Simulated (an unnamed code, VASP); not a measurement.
# Tl2Se: VASP beside the unnamed code

One calculation is typed for both programs; each brings its own data sets. How far apart do they land? The cell is generated by rule, not measured, and may not be a known phase. The cell is taken from a series of runs on this material, whose earlier steps may have relaxed, scaled, displaced or heated it; both programs get it as it stands.

Program: the unnamed code. Level of theory: plane waves, with VASP 6.6.1 beside it; PBEsol. Results are calculated unless marked as measured.

The structure was built from a prototype and need not be the compound's stable phase.

### Step 1. Starting point

The structure is tetragonal, space group P4/nmm (No. 129). The conventional cell has a = 4.811 Å, b = 4.811 Å, c = 7.541 Å, α = 90.00°, β = 90.00°, γ = 90.00°. Nearest to Se lie 9 Tl at 2.83 to 3.43 Å. Nearest to Tl lie 5 Se at 2.83 to 3.43 Å. Nearest to Tl lie 4 Se at 3.23 Å and 4 Tl at 3.40 Å. Farther neighbours and most contacts between anions are not listed.

### Step 2. The unnamed code: relaxation of cell and atoms, PBEsol

The unnamed code runs on its default PAW (the set named soft_2) files.

The relaxed volume is the usual yardstick between codes: in a stiff, nearly cubic crystal its relative difference is about their pressure difference at one cell divided by the bulk modulus.

Input file input.yaml:

```yaml
crystal:
  lattice:
    - [4.811404564, 0.0, 0.0]
    - [0.0, 4.811404564, 0.0]
    - [0.0, 0.0, 7.540746288]
  atoms:
    - { symbol: Se, position: [0.5, 0.0, 0.7142424964] }
    - { symbol: Se, position: [0.0, 0.5, 0.2857575036] }
    - { symbol: Tl, position: [0.0, 0.5, 0.6612959697] }
    - { symbol: Tl, position: [0.5, 0.5, 0.0] }
    - { symbol: Tl, position: [0.5, 0.0, 0.3387040303] }
    - { symbol: Tl, position: [0.0, 0.0, 0.0] }
kpoints:
  mp_grid: { grid: [8, 8, 6] }
hamiltonian:
  xc: pbesol
scf:
  occupations: { method: methfessel_paxton, width: 0.2 }
output:
  forces: true
  stress: true
  eigenvalues: true
relax:
  adjacent_minimum: "off"
  f_tol: 0.001
  max_steps: 60
  cell: { stress_tol: 0.01 }
```

Run with:

```bash
$ dft run input.yaml --threads 8 --pin off --max-ram 14336MiB --backend cpu --events-out ev --progress --plain --runs-dir out
```

Numbers of over 12 decimals in the logs are rounded to 6 here.

The program printed:

```text
Engine: dft, aarch64-unknown-linux-gnu
Pseudopotentials: kind: paw
Pseudopotential: Se, paw, valence charge 16, recommended cutoff 420 eV (normal), Se.paw
Pseudopotential: Tl, paw, valence charge 13, recommended cutoff 420 eV (normal), Tl.paw
Functional definition: PBEsol
  exchange = pbesol_x
  correlation = pbesol_c
Crystal: 6 atoms, lattice volume = 174.565 Å³
Basis set: ecut = 420 eV, 3349 PW (Γ), exchange–correlation on 72×72×108 points (8 copies of the dense FFT grid, shifted against one another)
Bands: 51, of which v1, the nominal top of the filled ones, is band 42 counted from 1 (41 counted from 0)
Symmetry: 16 space group operations
Space group: P4/nmm (ITA 129), of the structure as read, at distance tolerance 5.6e-5 Å
k-points: 60 of 384
Non-local potential: Se, projectors of the file, l = 0: 2, l = 1: 2, l = 2: 3, l = 3: 1
Non-local potential: Tl, projectors of the file, l = 0: 2, l = 1: 2, l = 2: 2, l = 3: 1
PAW form: soft (Blöchl's): semilocal exchange-correlation on the pseudo side does not see the compensation charge
PAW frozen core: Se, regenerated for the run's functional, and the local potential with it (the file was generated under x = pbe(κ = 0.804, μ = 0.219515), c = pbe(β = 0.066725))
PAW frozen core: Tl, regenerated for the run's functional, and the local potential with it (the file was generated under x = pbe(κ = 0.804, μ = 0.219515), c = pbe(β = 0.066725))
PAW one-centre angular grid: Se, 590 points (default); XC on 64 Gauss nodes
PAW one-centre angular grid: Tl, 590 points (default); XC on 64 Gauss nodes
Initial density: superposition of atomic densities (neutral atoms: chi_scale 0, normalization atom), corrected by the library's trained network
Initial wavefunctions: pseudopotential atomic-orbital guess
Functional: x = pbesol(κ = 0.804, μ = 0.123457), c = pbesol(β = 0.046)
SCF iter   1: F=—  HF=-56032.640611 eV  |F-HF|=—  |Δ(HF+E_count)|=         —  Δρ=4.40e-3  dr2=8.32e-2  ethr=1.77e-3  ⟨swp⟩=7.0  Hψ=12102  notcnv=0
preconditioner: auto → Resta (q_TF=auto, 2.415 Å⁻¹)  ε∞=4.5  [insulator: Δε(μ)=0.173 eV  Ē_g=12.004 eV  σ=0.200 eV  W_gap=0.51  n_scr=36 (ndim 8)  ℏωp=22.5 eV  f_vac=0.026  D(μ)=0.56/eV (n_scr^D=0)  ε∞_Penn≈4.5]
SCF iter   2: F=—  HF=-56032.620904 eV  |F-HF|=—  |Δ(HF+E_count)|=   1.97e-2  S|Δr|=    0.00e0  Δρ=1.32e-3  dr2=4.53e-3  ethr=9.91e-5  ⟨swp⟩=2.0  Hψ=3861  notcnv=0
preconditioner: auto → Kerker (q_TF=auto, 2.415 Å⁻¹)  [metal: Δε(μ)=0.037 eV  Ē_g=12.015 eV  σ=0.200 eV  W_gap=0.15  n_scr=36 (ndim 8)  ℏωp=22.5 eV  f_vac=0.025  D(μ)=0.55/eV (n_scr^D=0)]
SCF iter   3: F=—  HF=-56032.619891 eV  |F-HF|=—  |Δ(HF+E_count)|=   1.01e-3  S|Δr|=    0.00e0  Δρ=6.78e-4  dr2=1.08e-3  ethr=5.39e-6  ⟨swp⟩=2.2  Hψ=4979  notcnv=0
SCF iter   4: F=—  HF=-56032.619859 eV  |F-HF|=—  |Δ(HF+E_count)|=   3.18e-5  S|Δr|=    0.00e0  Δρ=3.00e-4  dr2=2.38e-4  ethr=1.28e-6  ⟨swp⟩=2.5  Hψ=4110  notcnv=0
SCF iter   5: F=—  HF=-56032.619871 eV  |F-HF|=—  |Δ(HF+E_count)|=   1.27e-5  S|Δr|=    0.00e0  Δρ=6.37e-5  dr2=2.08e-5  ethr=2.83e-7  ⟨swp⟩=2.4  Hψ=4263  notcnv=0
SCF iter   6: F=—  HF=-56032.619972 eV  |F-HF|=—  |Δ(HF+E_count)|=   1.00e-4  S|Δr|=    0.00e0  Δρ=2.15e-5  dr2=3.12e-6  ethr=2.48e-8  ⟨swp⟩=2.2  Hψ=4509  notcnv=0
SCF iter   7: F=—  HF=-56032.619972 eV  |F-HF|=—  |Δ(HF+E_count)|=   1.02e-9  S|Δr|=    0.00e0  Δρ=8.05e-6  dr2=4.32e-7  ethr=3.72e-9  ⟨swp⟩=2.0  Hψ=5404  notcnv=0
SCF iter   8: F=-56032.619972 eV  HF=-56032.619972 eV  |F-HF|=2.84e-9  |Δ(HF+E_count)|=   5.90e-8  S|Δr|=    0.00e0  Δρ=3.05e-6  dr2=3.70e-8  ethr=1.19e-10  ⟨swp⟩=8.3  Hψ=11902  notcnv=0
SCF 1 converged in 8 iterations: F = -56032.619972 eV  dr2 = 3.70e-8
  greatest PAW one-centre occupation: 1.000 electrons in one spin orbital (limit 2), on the Se atom at site 1 (counted from 0), in its partial waves of l = 2
relax step   1: F+E_penalty+E_count = -56032.61997190 eV  Δ(F+E_penalty+E_count) = +0.000e0 eV  max|allowed force component| = 9.040e-3 eV/Å  Δτ_max = 0.0000 Å  P = -0.027 GPa  Ω = 174.565 Å³  (8 SCF iters, dr2 threshold 1.00e-7 eV, accepted)
[...]
relax step   4: F+E_penalty+E_count = -56032.62042327 eV  Δ(F+E_penalty+E_count) = -3.300e-5 eV  max|allowed force component| = 2.731e-3 eV/Å  Δτ_max = 0.0010 Å  P = -0.001 GPa  Ω = 174.274 Å³  energy of the carried Pulay correction = +5.492e-5 eV  (7 SCF iters, dr2 threshold 6.04e-10 eV, accepted)
[...]
relax step   5: F+E_penalty+E_count = -56032.62043338 eV  Δ(F+E_penalty+E_count) = -1.011e-5 eV  max|allowed force component| = 1.769e-4 eV/Å  Δτ_max = 0.0012 Å  P = -0.000 GPa  Ω = 174.238 Å³  energy of the carried Pulay correction = +6.180e-5 eV  (7 SCF iters, dr2 threshold 4.66e-10 eV, accepted)
[...]
relax step   6: F+E_penalty+E_count = -56032.62037660 eV  Δ(F+E_penalty+E_count) = +5.678e-5 eV  max|allowed force component| = 1.661e-4 eV/Å  Δτ_max = 0.0000 Å  P = -0.000 GPa  Ω = 174.238 Å³  stress off target by 9.10e-4 GPa  SCF on the basis re-selected at this cell (its energy is not comparable with the rows above)  (7 SCF iters)
basis re-selected at this cell: Δ(F+E_penalty+E_count) = +5.678e-5 eV, ΔP = -0.000 GPa vs the last step (what re-selecting the basis moved, of the pressure what is left beyond the Pulay correction that the steps carried, after the strain that the cell walked since its last selection, with what the two solves' SCF thresholds leave and, on support functions, any second-order correction that the steps lacked; it is no m [...]
SCF converged after 7 iterations
Stability not checked: this state was not tested for a lower state beside it, because cold or Methfessel-Paxton smearing, or corrected tetrahedra, fill the levels in a way that the test cannot read (fill_not_monotonic; see scf.lower_state_search)
Free energy (F): -56032.620377 eV
Harris-Foulkes:  -56032.620377 eV  (|F-HF|=1.46e-11)
Internal energy: -56032.623394 eV  (E = F + TS)
E sigma→0 (E₀):  -56032.621131 eV
Entropy (-TS):   0.003017 eV (0.503 meV/atom)
Fermi energy:    8.382799 eV
--- Per-component energies (eV) ---
  E_band       = -787.262769
  E_kinetic    = 1567.671844
  E_local      = -8757.324928  (includes V_loc(G=0)·N_el)
  E_nonlocal   = 93.045618
  E_hartree    = 3863.955581
  E_xc         = -1122.718664
  E_vxc        = -765.534253  (∫ρ·V_xc dr)
  E_paw        = -43801.790694  (= ΣΔE_a)
  E_vpaw       = -653.031098  (= ΣTr[D̂ρ^β])
  E_aug_tail   = -0.001078  (compensation charges beyond the density's cutoff)
  E_ewald      = -7877.631034
  E_core_change = 2.169961  (= ΣΔE_core)
  E_smearing   = 0.003017  (= −TS)
  E_closure    = -0.000000  (closes the sum)
  Σ components = -56032.620377   (vs F -56032.620377, Δ=0.00e0)
--- Forces (eV/Å), atoms counted from 1 ---
  atom   1  Se     0.00000000     0.00000000     0.00016609
  atom   2  Se     0.00000000     0.00000000    -0.00016609
  atom   3  Tl     0.00000000     0.00000000     0.00015927
  atom   4  Tl     0.00000000     0.00000000    -0.00000000
  atom   5  Tl     0.00000000     0.00000000    -0.00015927
  atom   6  Tl     0.00000000     0.00000000     0.00000000
  max |Σ_I F_I| component: 0.00e0 eV/Å
--- Stress (GPa, compression-positive) ---
       -0.000910       0.000000       0.000000
        0.000000      -0.000910       0.000000
        0.000000       0.000000       0.000810
  P = ⅓ Tr σ = -0.0003 GPa (-0.003 kbar)
--- Band table (eV; the first three rows and the last of 60) ---
  k-point 0: bands = [... 38 lower, 6.9876, 6.9876, 6.9973, 8.8644, 10.0102, 10.0102, 10.4038, 11.4809, ... 5 higher]
  k-point 1: bands = [... 38 lower, 6.8774, 6.8774, 6.9604, 8.0628, 10.0469, 10.0469, 11.1834, 11.3942, ... 5 higher]
  k-point 2: bands = [... 38 lower, 6.3340, 6.6023, 6.6023, 7.5493, 10.1278, 10.1278, 11.2499, 11.4671, ... 5 higher]
  k-point 59: bands = [... 38 lower, 6.8932, 6.8932, 7.6575, 7.6575, 8.0878, 8.0878, 11.7574, 11.7574, ... 5 higher]
--- Relaxed structure (5 steps of the walk, 5 accepted, 1 SCFs on fresh bases) ---
  F+E_penalty+E_count = -56032.62037660 eV   max|allowed force component| = 1.661e-4 eV/Å   (the final SCF, on the basis selected at the relaxed cell)
  cell:  # Å, volume = 174.2380 Å³
    - [4.798372, 0, 0.0]
    - [0, 4.798372, 0.0]
    - [0.0, 0.0, 7.567546]
  atoms:
    - { symbol: Se, position: [0.5, 0, 0.714409] }
    - { symbol: Se, position: [0, 0.5, 0.285591] }
    - { symbol: Tl, position: [0, 0.5, 0.660342] }
    - { symbol: Tl, position: [0.5, 0.5, 0] }
    - { symbol: Tl, position: [0.5, 0, 0.339658] }
    - { symbol: Tl, position: [0, 0, 0] }
```

The job ended after 22 s (8 threads of Arm Neoverse V2, shared host; peak memory 0.95 GiB).

The column dr2 measures how far the density is from self-consistency, as an energy; F and HF (Harris–Foulkes) agree once it is small.

(Part 1 of 2 ends here.)

[Lines on the potential files, build, host, timing and source positions are cut from VASP's logs without a mark.]

[Logs are printed without paths, hosts, clocks, repeated set-up lines and the standing remarks that a program may print on its own settings, such as how far it seeks lower states.]

[Hosts, paths, dates, database ids (printed as entryN), source tags and the programs' standing remarks are cut or masked in the printed files.]

[VASP runs that did not converge can be left out without a line of their own.]
